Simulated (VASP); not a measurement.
A convergence study with VASP on SiRu (space group Pm-3m): a few settings are varied, all else stays as given below, so the limit is that of these other settings.

```
RuSi
1.0
    2.91612     0.00000     0.00000
    0.00000     2.91612     0.00000
    0.00000     0.00000     2.91612
Si Ru
1 1
Direct
  0.50000   0.50000   0.50000
  0.00000   0.00000   0.00000
```

Level of theory: PBE GGA, VASP's PBE PAW potentials (set 64) (plane waves; VASP 6.6.1). The last row used: 550 eV cut-off, 20×20×20 Γ-centred mesh, second-order Methfessel-Paxton smearing of 0.40 eV, potentials Si Ru_pv.

```
setting                                   E (eV/atom)  pressure (GPa)  irreducible k-points
----------------------------------------  -----------  --------------  --------------------
ISMEAR = -1, SIGMA = 0.01, 7×7×7 mesh         -7.9285            6.74                    20
ISMEAR = -1, SIGMA = 0.1, 7×7×7 mesh          -7.9302            6.51                    20
ISMEAR = 0, SIGMA = 0.01, 7×7×7 mesh          -7.9284            6.74                    20
ISMEAR = 0, SIGMA = 0.1, 7×7×7 mesh           -7.9290            6.75                    20
ISMEAR = 1, SIGMA = 0.01, 7×7×7 mesh          -7.9283            6.74                    20
ISMEAR = 1, SIGMA = 0.2, 7×7×7 mesh           -7.9292            6.80                    20
ISMEAR = 2, SIGMA = 0.05, 7×7×7 mesh          -7.9285            6.74                    20
ISMEAR = 2, SIGMA = 0.2, 7×7×7 mesh           -7.9292            6.91                    20
ISMEAR = -1, SIGMA = 0.01, 14×14×14 mesh      -7.9498            5.43                   120
ISMEAR = -1, SIGMA = 0.2, 14×14×14 mesh       -7.9471            5.81                   120
ISMEAR = 0, SIGMA = 0.01, 14×14×14 mesh       -7.9498            5.45                   120
ISMEAR = 0, SIGMA = 0.2, 14×14×14 mesh        -7.9498            5.44                   120
ISMEAR = 1, SIGMA = 0.01, 14×14×14 mesh       -7.9498            5.45                   120
ISMEAR = 1, SIGMA = 0.4, 14×14×14 mesh     (withheld)      (withheld)                   120
ISMEAR = 2, SIGMA = 0.05, 14×14×14 mesh       -7.9498            5.43                   120
ISMEAR = 2, SIGMA = 0.4, 14×14×14 mesh        -7.9497            5.43                   120
ISMEAR = -1, SIGMA = 0.05, 20×20×20 mesh      -7.9504            5.56                   286
ISMEAR = -1, SIGMA = 0.2, 20×20×20 mesh       -7.9475            5.81                   286
ISMEAR = 0, SIGMA = 0.05, 20×20×20 mesh       -7.9504            5.60                   286
ISMEAR = 0, SIGMA = 0.2, 20×20×20 mesh        -7.9504            5.54                   286
ISMEAR = 1, SIGMA = 0.05, 20×20×20 mesh       -7.9504            5.60                   286
ISMEAR = 1, SIGMA = 0.4, 20×20×20 mesh        -7.9511            5.46                   286
ISMEAR = 2, SIGMA = 0.1, 20×20×20 mesh        -7.9504            5.62                   286
ISMEAR = 2, SIGMA = 0.4, 20×20×20 mesh        -7.9504      (withheld)                   286
```

### Question
Some entries are withheld; supply them.

### Answer

- ISMEAR = 2, SIGMA = 0.4, 20×20×20 mesh, pressure (GPa): 5.52
- ISMEAR = 1, SIGMA = 0.4, 14×14×14 mesh, E (eV/atom): -7.9505
- ISMEAR = 1, SIGMA = 0.4, 14×14×14 mesh, pressure (GPa): 5.42

Left out are rungs that failed or repeat a setting and relaxations that didn't move; long series are thinned to 24 rows.

The structure comes from a computed database's SiRu entry (Pm-3m); how it stands against other phases isn't given here. The cell was not relaxed at this level.
